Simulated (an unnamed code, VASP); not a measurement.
# HfTe2: VASP beside the unnamed code

Aim: how closely do two programs agree when they are given the same cell, functional and k mesh? The cell is taken from a series of runs on this material, whose earlier steps may have relaxed, scaled, displaced or heated it; both programs get it as it stands.

Program: the unnamed code. Level of theory: plane waves, with VASP 6.6.1 beside it; LDA. Results are calculated unless marked as measured.

### Step 1. Starting point

The cell holds 3 atoms: 1 Hf and 2 Te. Cell: a = 3.916 Å, b = 3.916 Å, c = 31.000 Å, α = 90.0°, β = 90.0°, γ = 120.0°. Vacuum lies along c.

Coordinates:

```cif
data_structure
_symmetry_space_group_name_H-M 'P 1'
_symmetry_Int_Tables_number 1
_cell_length_a 3.9160
_cell_length_b 3.9160
_cell_length_c 31.0000
_cell_angle_alpha 90.000
_cell_angle_beta 90.000
_cell_angle_gamma 120.000
_cell_volume 411.69
loop_
_atom_site_label
_atom_site_type_symbol
_atom_site_fract_x
_atom_site_fract_y
_atom_site_fract_z
_atom_site_occupancy
Hf1 Hf 0.33333 0.66667 0.32258 1
Te2 Te 0.66667 0.33333 0.38061 1
Te3 Te 0.66667 0.33333 0.26455 1
```

### Step 2. The unnamed code: zone-centre phonons, LDA

The unnamed code runs on its PAW soft_1 files.

Second derivatives magnify differences that forces hide, and they need a tight electronic threshold.

File input.yaml:

```yaml
crystal:
  lattice:
    - [3.9159785178, 0.0, 0.0]
    - [-1.9579892589, 3.3913368771, 0.0]
    - [0.0, 0.0, 31.0]
  atoms:
    - { symbol: Hf, position: [0.3333333333, 0.6666666667, 0.3225806452] }
    - { symbol: Te, position: [0.6666666667, 0.3333333333, 0.3806102942] }
    - { symbol: Te, position: [0.6666666667, 0.3333333333, 0.2645509962] }
  periodic: [true, true, false]
kpoints:
  mp_grid: { grid: [12, 12, 1] }
hamiltonian:
  xc: lda
  pseudopotentials: { kind: paw, paw: { folder: soft_1 }, xc_functional: pbe }
scf:
  occupations: { method: fixed }
output:
  eigenvalues: true
phonons:
  method: dfpt
```

The run is started by

```
$ dft run input.yaml --threads 4 --pin off --max-ram 16384MiB --backend cpu --events-out ev --progress --plain --runs-dir out
```

Numbers of over 12 decimals in the logs are rounded to 6 here.

What it wrote:

```text
Warning: crystal.symmetry: narrowed to the stabiliser of the run's FFT grids — unitary ops 12 → 6. A phonons.method: dfpt run fills in the rows of the dynamical matrix that it does not solve by its symmetry operations, which is exact only for operations that map its FFT grids onto themselves: filled in by any other, the frequencies could depend on the order in which like atoms are typed, or, by more than the grids' own error, on where the crystal sits among the grids' points. Excluded: 6 operations. The run can therefore solve more perturbations, solve them on more k-points, or both, and cost more. [rest of the remark cut]
Engine: dft, aarch64-unknown-linux-gnu
Pseudopotentials: kind: paw
Pseudopotential: Hf, paw, valence charge 26, recommended cutoff 420 eV (normal), soft_1/Hf.paw
Pseudopotential: Te, paw, valence charge 16, recommended cutoff 420 eV (normal), soft_1/Te.paw
Functional definition: SPW92
  exchange = slater_x
  correlation = pw_c
Crystal: 3 atoms, lattice volume = 411.692 Å³
Basis set: ecut = 420 eV, 8119 PW (Γ), exchange–correlation on 54×54×432 points (8 copies of the dense FFT grid, shifted against one another)
Bands: 35, of which v1, the nominal top of the filled ones, is band 29 counted from 1 (28 counted from 0)
Symmetry: 12 space group operations
k-points: 43 of 144 (irreducible under 2 space group operations, time reversal used)
Non-local potential: Hf, projectors of the file, l = 0: 3, l = 1: 2, l = 2: 2, l = 3: 3
Non-local potential: Te, projectors of the file, l = 0: 2, l = 1: 2, l = 2: 2, l = 3: 1
PAW form: soft (Blöchl's): semilocal exchange-correlation on the pseudo side does not see the compensation charge
PAW frozen core: Hf, regenerated for the run's functional, and the local potential with it (the file was generated under x = pbe(κ = 0.804, μ = 0.219515), c = pbe(β = 0.066725))
PAW frozen core: Te, regenerated for the run's functional, and the local potential with it (the file was generated under x = pbe(κ = 0.804, μ = 0.219515), c = pbe(β = 0.066725))
PAW one-centre angular grid: Hf, 590 points (default); XC on 64 Gauss nodes
PAW one-centre angular grid: Te, 590 points (default); XC on 64 Gauss nodes
Initial density: superposition of atomic densities (neutral atoms: chi_scale 0, normalization atom)
Initial wavefunctions: pseudopotential atomic-orbital guess
Functional: x = slater, c = lda
iter 1 solved again at ethr=2.12e-3 eV; its pass at ethr=3.10e-3 eV (dr2=1.23e0 eV) is discarded
SCF iter   1: F=—  HF=-29134.167928 eV  |F-HF|=—  |Δ(HF+E_count)|=         —  Δρ=1.42e-2  dr2=1.24e0  ethr=2.12e-3  ⟨swp⟩=1.2  Hψ=8621  notcnv=0  defer=131
preconditioner: auto → Resta (q_TF=auto, 1.968 Å⁻¹)  ε∞=1.8  [insulator: Δε(μ)=0.716 eV  Ē_g=11.075 eV  n_scr=60 (ndim 8)  ℏωp=10.0 eV  f_vac=0.752  ε∞_Penn≈1.8  vacuum switching on, ρ_ref=8.9e-3 e/Å³]
SCF iter   2: F=—  HF=-29133.845614 eV  |F-HF|=—  |Δ(HF+E_count)|=   3.22e-1  Δρ=6.51e-3  dr2=2.69e-1  ethr=2.12e-3  ⟨swp⟩=4.0  Hψ=2480  notcnv=0  defer=155
SCF iter   3: F=—  HF=-29133.824632 eV  |F-HF|=—  |Δ(HF+E_count)|=   2.10e-2  Δρ=4.10e-3  dr2=2.10e-1  ethr=4.64e-4  ⟨swp⟩=5.0  Hψ=3498  notcnv=0  defer=167
SCF iter   4: F=—  HF=-29133.790715 eV  |F-HF|=—  |Δ(HF+E_count)|=   3.39e-2  Δρ=1.37e-3  dr2=7.46e-3  ethr=3.61e-4  ⟨swp⟩=3.9  Hψ=2310  notcnv=0  defer=167
SCF iter   5: F=—  HF=-29133.790236 eV  |F-HF|=—  |Δ(HF+E_count)|=   4.79e-4  Δρ=3.87e-4  dr2=3.36e-4  ethr=1.29e-5  ⟨swp⟩=3.7  Hψ=3239  notcnv=0  defer=170
SCF iter   6: F=—  HF=-29133.790223 eV  |F-HF|=—  |Δ(HF+E_count)|=   1.26e-5  Δρ=1.37e-4  dr2=3.97e-5  ethr=5.79e-7  ⟨swp⟩=3.1  Hψ=3030  notcnv=0  defer=171
SCF iter   7: F=—  HF=-29133.790217 eV  |F-HF|=—  |Δ(HF+E_count)|=   6.64e-6  Δρ=5.87e-5  dr2=1.06e-5  ethr=6.84e-8  ⟨swp⟩=3.0  Hψ=3321  notcnv=0  defer=170
SCF iter   8: F=—  HF=-29133.790208 eV  |F-HF|=—  |Δ(HF+E_count)|=   8.64e-6  Δρ=2.40e-5  dr2=1.79e-6  ethr=1.83e-8  ⟨swp⟩=2.9  Hψ=3072  notcnv=0  defer=169
SCF iter   9: F=—  HF=-29133.790289 eV  |F-HF|=—  |Δ(HF+E_count)|=   8.04e-5  Δρ=3.73e-6  dr2=6.09e-8  ethr=3.08e-9  ⟨swp⟩=2.9  Hψ=3288  notcnv=0  defer=167
SCF iter  10: F=—  HF=-29133.790289 eV  |F-HF|=—  |Δ(HF+E_count)|=   2.29e-8  Δρ=1.30e-6  dr2=5.50e-9  ethr=1.05e-10  ⟨swp⟩=3.1  Hψ=3091  notcnv=0  defer=166
SCF iter  11: F=—  HF=-29133.790289 eV  |F-HF|=—  |Δ(HF+E_count)|=  8.48e-10  Δρ=1.37e-7  dr2=2.15e-10  ethr=9.48e-12  ⟨swp⟩=3.0  Hψ=3157  notcnv=0  defer=165
SCF iter  12: F=-29133.790289 eV  HF=-29133.790289 eV  |F-HF|=1.49e-10  |Δ(HF+E_count)|=  4.00e-11  Δρ=2.58e-8  dr2=3.52e-12  ethr=1.00e-12  ⟨swp⟩=27.4  Hψ=15049  notcnv=0
SCF 1 converged in 12 iterations: F = -29133.790289 eV  dr2 = 3.52e-12
  greatest PAW one-centre occupation: 0.999 electrons in one spin orbital (limit 2), on the Te atom at site 2 (counted from 0), in its partial waves of l = 2
DFPT response loops at Γ: preconditioner auto → none (the input reference at scf.mixing.eps_inf says where Resta's filter doesn't serve); β = 0.50; Broyden in place of MSR1
SCF converged after 12 iterations
Free energy (F): -29133.790289 eV
Harris-Foulkes:  -29133.790289 eV  (|F-HF|=1.49e-10)
Internal energy: -29133.790289 eV  (E = F + TS)
E sigma→0 (E₀):  -29133.790289 eV
Fermi energy:    -5.868005 eV
--- Per-component energies (eV) ---
  E_band       = -1592.258733
  E_kinetic    = 753.895919
  E_local      = -150655.306510  (includes V_loc(G=0)·N_el)
  E_nonlocal   = 217.775142
  E_hartree    = 74707.868837
  E_xc         = -506.570599
  E_vxc        = -457.911580  (∫ρ·V_xc dr)
  E_paw        = -16494.009026  (= ΣΔE_a)
  E_vpaw       = -866.449151  (= ΣTr[D̂ρ^β])
  E_aug_tail   = 0.000253  (compensation charges beyond the density's cutoff)
  E_ewald      = 62838.741324
  E_core_change = 3.814372  (= ΣΔE_core)
  E_smearing   = -0.000000  (= −TS)
  E_closure    = 0.000000  (closes the sum)
  Σ components = -29133.790289   (vs F -29133.790289, Δ=0.00e0)
--- Band table (eV; the first three rows and the last of 43) ---
  k-point 0: bands = [... 25 lower, -6.8411, -6.3718, -5.8680, -5.8680, -4.2824, -2.4145, -2.4145, -2.2056, ... 2 higher]
  k-point 1: bands = [... 25 lower, -6.7953, -6.5408, -6.0037, -5.9022, -4.3540, -2.5505, -2.4611, -2.3018, ... 2 higher]
  k-point 2: bands = [... 25 lower, -7.0002, -6.6721, -6.3219, -6.0227, -4.6183, -2.6980, -2.6042, -2.5100, ... 2 higher]
  k-point 42: bands = [... 25 lower, -8.3638, -7.7453, -7.5830, -6.2079, -4.8945, -2.9314, -2.5563, -1.9894, ... 2 higher]
--- Phonons (Γ-DFPT): 6 representative perturbations + reference, on 43 of 144 k-points (Σ response iterations 28) ---
  ASR residual: 3.184e-4 → 0.000e0 eV/Å²; symmetrization residual: 3.378e-5 eV/Å²
  The last average, over the group as it would stand without the narrowing to the FFT grids, took up to 9.629e-6 eV/Å² of the zone centre's force constants
  ASR residual per site (eV/Å²): 7.46e-5 3.18e-4 1.92e-4
  Γ frequencies (cm⁻¹): 0.00 0.00 0.00 50.01 50.01 130.75 130.75 158.01 171.34
  non-analytic LO–TO correction: not included (Born effective charges unavailable; polar crystals: no LO–TO splitting at Γ)
```

Wall time 2.1 min (4 threads of Arm Neoverse V2, shared host); peak memory 2 GiB.

(Continued in part 2 of 2.)

[Lines on the potential files, build, host, timing and source positions are cut from VASP's logs without a mark.]

[Logs are printed without paths, hosts, clocks, repeated set-up lines and the standing remarks that a program may print on its own settings, such as how far it seeks lower states.]

[Hosts, paths, dates, database ids (printed as entryN), source tags and the programs' standing remarks are cut or masked in the printed files.]

[VASP runs that did not converge can be left out without a line of their own.]
